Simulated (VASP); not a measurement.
# W, surface energy: which settings are enough?

W, slab, 11 atoms in the cell. PBEsol; PAW potentials W_sv (PBE set). VASP 6.6.1.

Wanted: surface energy within 0.02 J/m²; top spacing change within 0.8 % of the bulk spacing; face levels within 0.05 eV.

Crystal: W, Im-3m; Vacuum (Å): 12; k-point spacing in the plane (1/Å): 0.25; Face: (1 0 0).

Face levels: vacuum level at each face, counted from the Fermi level.

The series start from free planes on each face: 2; EDIFFG: -0.02; SCF threshold EDIFF (eV): 1e-6; ionic algorithm: IBRION 2; LREAL: .FALSE.; Cutoff ENCUT (eV): 290; atomic planes: 6. Each series keeps the choices made before it, and each single choice may use up half of a tolerance. Times cover all steps of a run.

## Free planes on each face

| Free planes on each face | Surface energy (J/m²) | Top spacing change (% of the bulk spacing) | Face levels, largest deviation (eV) | Time (s) |
|---|---|---|---|---|
| 1 | 4.344 | -10.12 | 0.012 | 62 |
| 2 | 4.334 | -10.67 | 0.007 | 86 |
| all (reference) | 4.325 | -10.81 | 0.000 | 87 |

## EDIFFG

| EDIFFG | Surface energy (J/m²) | Top spacing change (% of the bulk spacing) | Face levels, largest deviation (eV) | Time (s) |
|---|---|---|---|---|
| -0.1 | 4.334 | -10.30 | 0.002 | 79 |
| -0.05 | 4.334 | -10.67 | 0.000 | 83 |
| -0.02 | 4.334 | -10.67 | 0.000 | 86 |
| -0.01 | 4.334 | -10.67 | 0.000 | 85 |
| -0.005 (reference) | 4.334 | -10.66 | 0.000 | 88 |

## SCF threshold EDIFF (eV)

| SCF threshold EDIFF (eV) | Surface energy (J/m²) | Top spacing change (% of the bulk spacing) | Face levels, largest deviation (eV) | Time (s) |
|---|---|---|---|---|
| 0.0001 | 4.334 | -11.08 | 0.018 | 45 |
| 1e-5 | 4.334 | -10.30 | 0.010 | 64 |
| 1e-6 | 4.334 | -10.30 | 0.000 | 79 |
| 1e-7 (reference) | 4.334 | -10.30 | 0.000 | 114 |

## Ionic algorithm

| Ionic algorithm | Surface energy (J/m²) | Top spacing change (% of the bulk spacing) | Face levels, largest deviation (eV) | Time (s) |
|---|---|---|---|---|
| IBRION 2 | 4.334 | -10.30 | 0.000 | 64 |
| IBRION 1 | 4.334 | -10.86 | 0.003 | 63 |
| IBRION 1, MAXMIX 40 | 4.334 | -10.76 | 0.009 | 61 |
| IBRION 2, POTIM 0.2 | 4.334 | -10.49 | 0.008 | 106 |
| IBRION 3 | 4.334 | -10.38 | 0.008 | 128 |

## LREAL

| LREAL | Surface energy (J/m²) | Top spacing change (% of the bulk spacing) | Face levels, largest deviation (eV) | Time (s) |
|---|---|---|---|---|
| .FALSE. | 4.334 | -10.30 | 0.000 | 64 |
| Auto | -336.443 | -10.32 | 0.000 | 128 |

## Cutoff ENCUT (eV)

| Cutoff ENCUT (eV) | Surface energy (J/m²) | Top spacing change (% of the bulk spacing) | Face levels, largest deviation (eV) | Time (s) |
|---|---|---|---|---|
| 220 | 4.338 | -10.31 | 0.001 | 64 |
| 260 | 4.335 | -10.31 | 0.000 | 110 |
| 290 | 4.334 | -10.30 | 0.004 | 64 |
| 340 (reference) | 4.335 | -10.29 | 0.000 | 131 |

## Atomic planes

| Atomic planes | Surface energy (J/m²) | Top spacing change (% of the bulk spacing) | Face levels, largest deviation (eV) | Time (s) |
|---|---|---|---|---|
| 4 | 4.311 | -14.29 | 0.057 | 42 |
| 6 | 4.338 | -10.31 | 0.045 | 64 |
| 8 | 4.359 | -11.03 | 0.006 | 86 |
| 11 (reference) | 4.316 | -11.69 | 0.000 | 291 |

## Question

The rows run from the loosest to the tightest (no order: ionic algorithm, LREAL). For each series: choose the loosest value from which every tighter one stays within half of the tolerance; where there is no order, keep the first row unless others stay within half of the tolerance and take at least 30 % less time, and then take the fastest.

## Answer

- free planes on each face: 2
- EDIFFG: -0.1
- SCF threshold EDIFF (eV): 1e-5
- ionic algorithm: IBRION 2
- LREAL: .FALSE.
- Cutoff ENCUT (eV): 220
- atomic planes: 11, the tightest run, since the next looser one is off by more than half of the tolerance (convergence isn't shown beyond it)

## All choices together

| Input | Surface energy (J/m²) | Top spacing change (% of the bulk spacing) | Face levels, largest deviation (eV) | Time (s) |
|---|---|---|---|---|
| program defaults, thin vacuum, coarse mesh (naive) | 4.221 | -10.46 | 0.054 | 8.8 |
| chosen settings | 4.316 | -11.69 | 0.007 | 291 |
| reference settings throughout | 4.308 | -11.54 | 0.000 | 1124 |

The chosen settings stay within the tolerance of the reference run, but the reference itself isn't shown to be converged in: atomic planes.

Values of the reference run: Face levels: 4.18, 4.18 eV.

## The input

INCAR.step1:
```
PREC     = Accurate       # precision mode
ENCUT    = 220            # plane-wave cutoff, eV
EDIFF    = 1E-5           # SCF threshold, eV
ISMEAR   = 1              # smearing method
SIGMA    = 0.1            # smearing width, eV
LREAL    = False          # projectors in reciprocal space
LASPH    = True           # aspherical terms in the spheres
ALGO     = Normal         # electronic algorithm
NELM     = 120            # most SCF steps
LWAVE    = False          # write WAVECAR
LCHARG   = False          # write CHGCAR
GGA      = PS             # functional
KPAR     = 4             
```

INCAR.step3, as INCAR.step1 but for:
```
+ LVHAR = True
+ LVACPOTAV = True
+ LDIPOL = True
+ IDIPOL = 3
+ DIPOL = 0.5 0.5 0.5
+ IBRION = 2
+ NSW = 80
+ EDIFFG = -0.1
+ ISIF = 2
```

KPOINTS.step1:
```
Automatic mesh
0
Gamma
  8 8 34
  0 0 0
```

KPOINTS.step2:
```
Automatic mesh
0
Gamma
  8 8 1
  0 0 0
```

POSCAR.step1:
```
W
1.0
    3.1548043453      0.0000000000      0.0000000000
    0.0000000000      3.1548043453      0.0000000000
    1.5774021726      1.5774021726      1.5774021726
W
1
Direct
    0.0000000000      0.0000000000      0.0000000000
```

POSCAR.step2:
```
W
1.0
    3.1548043453      0.0000000000      0.0000000000
    0.0000000000      3.1548043453      0.0000000000
    0.0000000000      0.0000000000     27.7740217249
W
11
Direct
    0.2500000000      0.2500000000      0.2160292110
    0.7500000000      0.7500000000      0.2728233688
    0.2500000000      0.2500000000      0.3296175266
    0.7500000000      0.7500000000      0.3864116844
    0.2500000000      0.2500000000      0.4432058422
    0.7500000000      0.7500000000      0.5000000000
    0.2500000000      0.2500000000      0.5567941578
    0.7500000000      0.7500000000      0.6135883156
    0.2500000000      0.2500000000      0.6703824734
    0.7500000000      0.7500000000      0.7271766312
    0.2500000000      0.2500000000      0.7839707890
```

POSCAR.step3:
```
W
1.0
    3.1548043453      0.0000000000      0.0000000000
    0.0000000000      3.1548043453      0.0000000000
    0.0000000000      0.0000000000     27.7740217249
W
11
Selective dynamics
Direct
    0.2500000000      0.2500000000      0.2160292110  T T T
    0.7500000000      0.7500000000      0.2728233688  T T T
    0.2500000000      0.2500000000      0.3296175266  F F F
    0.7500000000      0.7500000000      0.3864116844  F F F
    0.2500000000      0.2500000000      0.4432058422  F F F
    0.7500000000      0.7500000000      0.5000000000  F F F
    0.2500000000      0.2500000000      0.5567941578  F F F
    0.7500000000      0.7500000000      0.6135883156  F F F
    0.2500000000      0.2500000000      0.6703824734  F F F
    0.7500000000      0.7500000000      0.7271766312  T T T
    0.2500000000      0.2500000000      0.7839707890  T T T
```

Commands (each step's output is kept before the next begins):
```
cat potpaw_PBE.64/W_sv/POTCAR > POTCAR
cp INCAR.step1 INCAR
cp KPOINTS.step1 KPOINTS
cp POSCAR.step1 POSCAR
mpirun -np 4 vasp_std > vasp.out
rm WAVECAR CHG
cp KPOINTS.step2 KPOINTS
cp POSCAR.step2 POSCAR
mpirun -np 4 vasp_std > vasp.out
rm WAVECAR CHG
cp INCAR.step3 INCAR
cp POSCAR.step3 POSCAR
mpirun -np 4 vasp_std > vasp.out
```

Limits: With LREAL = Auto it is the small bulk cell that breaks, not the slab.

The chosen input took VASP 6.6.1 291 s on 4 cores (Intel Xeon 6975P-C (Granite Rapids)), a shared host.

## An input that fails: too few ionic steps

It ends without the result that was asked for.

Changes against the starting input:
```
(step 3)
- NSW = 80
+ NSW = 2
```
